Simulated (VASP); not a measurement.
Level of theory: PBEsol GGA, VASP's PBE PAW potentials (set 64) (plane waves; VASP).

VASP input:

**POSCAR**
```
Be2C
1.0
  0.0000000000   2.1577635631   2.1577635631
  2.1577635631   0.0000000000   2.1577635631
  2.1577635631   2.1577635631   0.0000000000
Be C
2 1
direct
  0.2500000000   0.2500000000   0.2500000000
  0.7500000000   0.7500000000   0.7500000000
  0.0000000000   0.0000000000   0.0000000000
```

### INCAR
```
IBRION = 8   ! DFPT with symmetry
ALGO = Normal   ! blocked Davidson
LREAL = .FALSE.
ENCUT = 520
NELM = 100
LCHARG = .FALSE.
LWAVE = .FALSE.
LEPSILON = .TRUE.
EDIFF = 1E-8
SIGMA = 0.01
GGA = PS   ! PBEsol
NSW = 1
PREC = Accurate
ISMEAR = 0   ! Gaussian
SYSTEM = Be2C
LASPH = .TRUE.   ! aspherical one-centre terms
```

KPOINTS:
```
Automatic mesh
0
Gamma
11 11 11
0 0 0
```

POTCAR, in this order: Be C (PBE.64 set). Program: vasp_std.

The resulting files:

File OUTCAR:
```
 ion  position               nearest neighbor table
   1  0.250  0.250  0.250-   3 1.87   3 1.87   3 1.87   3 1.87   2 2.16   2 2.16   2 2.16   2 2.16
                             2 2.16   2 2.16
   2  0.750  0.750  0.750-   3 1.87   3 1.87   3 1.87   3 1.87   1 2.16   1 2.16   1 2.16   1 2.16
                             1 2.16   1 2.16
   3  0.000  0.000  0.000-   1 1.87   2 1.87   2 1.87   2 1.87   2 1.87   1 1.87   1 1.87   1 1.87
  LATTYP: Found a face centered cubic cell.
 ALAT       =     4.3155271262
 Subroutine PRICEL returns:
 Original cell was already a primitive cell.
 Subroutine GETGRP returns: Found 48 space group operations
The static configuration has the point symmetry O_h .
The dynamic configuration has the point symmetry O_h .
 Subroutine INISYM returns: Found 48 space group operations
 Subroutine IBZKPT returns following result:
 Found     56 irreducible k-points:

 Following reciprocal coordinates:
            Coordinates               Weight
  0.000000  0.000000  0.000000      1.000000
  0.090909  0.000000  0.000000      8.000000
  0.181818  0.000000  0.000000      8.000000
  0.272727  0.000000  0.000000      8.000000
  0.363636  0.000000  0.000000      8.000000
  0.454545  0.000000  0.000000      8.000000
  0.090909  0.090909  0.000000      6.000000
  0.181818  0.090909  0.000000     24.000000
  0.272727  0.090909  0.000000     24.000000
  0.363636  0.090909  0.000000     24.000000
  0.454545  0.090909  0.000000     24.000000
 -0.454545  0.090909  0.000000     24.000000
 -0.363636  0.090909  0.000000     24.000000
 -0.272727  0.090909  0.000000     24.000000
 -0.181818  0.090909  0.000000     24.000000
 -0.090909  0.090909  0.000000     12.000000
  0.181818  0.181818  0.000000      6.000000
  0.272727  0.181818  0.000000     24.000000
  0.363636  0.181818  0.000000     24.000000
  0.454545  0.181818  0.000000     24.000000
 -0.454545  0.181818  0.000000     24.000000
 -0.363636  0.181818  0.000000     24.000000
 -0.272727  0.181818  0.000000     24.000000
 -0.181818  0.181818  0.000000     12.000000
  0.272727  0.272727  0.000000      6.000000
  0.363636  0.272727  0.000000     24.000000
  0.454545  0.272727  0.000000     24.000000
 -0.454545  0.272727  0.000000     24.000000
 -0.363636  0.272727  0.000000     24.000000
 -0.272727  0.272727  0.000000     12.000000
  0.363636  0.363636  0.000000      6.000000
  0.454545  0.363636  0.000000     24.000000
 -0.454545  0.363636  0.000000     24.000000
 -0.363636  0.363636  0.000000     12.000000
  0.454545  0.454545  0.000000      6.000000
 -0.454545  0.454545  0.000000     12.000000
  0.272727  0.181818  0.090909     24.000000
  0.363636  0.181818  0.090909     48.000000
  0.454545  0.181818  0.090909     48.000000
 -0.454545  0.181818  0.090909     48.000000
 Subroutine IBZKPT_HF returns following result:
   k-points           NKPTS =     56   k-points in BZ     NKDIM =     56   number of bands    NBANDS=      8
   number of dos      NEDOS =    301   number of ions     NIONS =      3
   total plane-waves  NPLWV =  13824
   dimension x,y,z NGX =    24 NGY =   24 NGZ =   24
   dimension x,y,z NGXF=    48 NGYF=   48 NGZF=   48
   ions per type =               2   1
   PREC   = accura    normal or accurate (medium, high low for compatibility)
   ISTART =      0    job   : 0-new  1-cont  2-samecut
   ICHARG =      2    charge: 1-file 2-atom 10-const
   ISPIN  =      1    spin polarized calculation?
   LNONCOLLINEAR =      F non collinear calculations
   LSORBIT =      F    spin-orbit coupling
   INIWAV =      1    electr: 0-lowe 1-rand  2-diag
   ENCUT  =  520.0 eV  38.22 Ry    6.18 a.u.   5.67  5.67  5.67*2*pi/ulx,y,z
   NELM   =    100;   NELMIN=  2; NELMDL= -5     # of ELM steps
...
```

File OUTCAR:
```


 HEAD OF MICROSCOPIC STATIC DIELECTRIC TENSOR (INDEPENDENT PARTICLE, excluding Hartree and local field effects)
 ------------------------------------------------------
           7.313991    -0.000000     0.000000
          -0.000000     7.313991    -0.000000
          -0.000000    -0.000000     7.313991
 ------------------------------------------------------

 MACROSCOPIC STATIC DIELECTRIC TENSOR (including local field effects in DFT)
 ------------------------------------------------------
           7.008732    -0.000000    -0.000000
          -0.000000     7.008732    -0.000000
           0.000000    -0.000000     7.008732
 ------------------------------------------------------

 PIEZOELECTRIC TENSOR (including local field effects)  for field in x, y, z        (e  Angst)
          XX          YY          ZZ          XY          YZ          ZX
  --------------------------------------------------------------------------------
  x     0.00000     0.00000     0.00000     0.00000     0.00000     0.00000
  y     0.00000     0.00000     0.00000     0.00000     0.00000     0.00000
  z     0.00000     0.00000     0.00000     0.00000     0.00000     0.00000

 PIEZOELECTRIC TENSOR (including local field effects)  for field in x, y, z        (C/m^2)
          XX          YY          ZZ          XY          YZ          ZX
  --------------------------------------------------------------------------------
  x     0.00000     0.00000     0.00000     0.00000     0.00000     0.00000
  y     0.00000     0.00000     0.00000     0.00000     0.00000     0.00000
  z     0.00000     0.00000     0.00000     0.00000     0.00000     0.00000

 BORN EFFECTIVE CHARGES (including local field effects) (in |e|, cummulative output)
 ---------------------------------------------------------------------------------
 ion    1
    1     1.52839     0.00000     0.00000
    2     0.00000     1.52839     0.00000
    3     0.00000     0.00000     1.52839
 ion    2
    1     1.52839     0.00000     0.00000
    2     0.00000     1.52839    -0.00000
    3    -0.00000     0.00000     1.52839
 ion    3
    1    -3.05679     0.00000     0.00000
    2     0.00000    -3.05679    -0.00000
    3     0.00000     0.00000    -3.05679
```
(Selected blocks of OUTCAR.)

The compound is Be2C in the antifluorite structure. It was relaxed first.
